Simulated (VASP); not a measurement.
Given:

```yaml
crystal:
  lattice:
    - [0.00000, 3.17099, 3.17099]
    - [3.17099, 0.00000, 3.17099]
    - [3.17099, 3.17099, 0.00000]
  atoms:
    - { symbol: Ag, position: [0.00000, 0.00000, 0.00000] }
    - { symbol: I, position: [0.25000, 0.25000, 0.25000] }
```

All values below come from LDA (Ceperley-Alder, Perdew-Zunger), VASP's LDA PAW potentials (set 64) (plane waves; VASP). Settings: 400 eV cut-off, 8×8×8 Γ-centred mesh, tetrahedra with Blöchl corrections, potentials Ag I.

Unless said otherwise, spin-orbit coupling is left out, though it shifts the bands of the heavy elements here.

Question: Tabulate the total density of states (states/eV per cell) against energy (eV; zero at the valence-band maximum or, without a gap, the Fermi level).

Answer: 
(E (eV), DOS (states/eV)): (-9.95, 0.00); (-9.59, 0.00); (-9.23, 0.00); (-8.87, 0.00); (-8.51, 0.00); (-8.03, 0.00); (-7.67, 0.00); (-7.31, 0.00); (-6.95, 0.00); (-6.59, 0.00); (-6.23, 0.00); (-5.87, 0.00); (-5.51, 0.00); (-5.15, 0.00); (-4.79, 7.24); (-4.31, 6.15); (-3.95, 0.00); (-3.59, 0.05); (-3.23, 0.87); (-2.87, 1.89); (-2.51, 0.85); (-2.15, 2.24); (-1.79, 2.72); (-1.43, 2.54); (-1.07, 2.52); (-0.59, 1.18); (-0.23, 0.47); (0.13, 0.00); (0.49, 0.00); (0.85, 0.00); (1.21, 0.00); (1.57, 0.02); (1.93, 0.07); (2.29, 0.15); (2.65, 0.42); (3.13, 0.81); (3.49, 1.47); (3.85, 1.98); (4.21, 1.09); (4.57, 0.80)
These are single points of a finer curve and miss narrow peaks: the bands between -5.15 and -3.95 eV hold more states than the points suggest.
Within 2 eV below the valence-band maximum the largest weight inside VASP's projection spheres is Ag d, then I p.

The compound is AgI in the zinc blende structure, whereas wurtzite is the usual form. It was relaxed first, which changed the volume by -7 %.
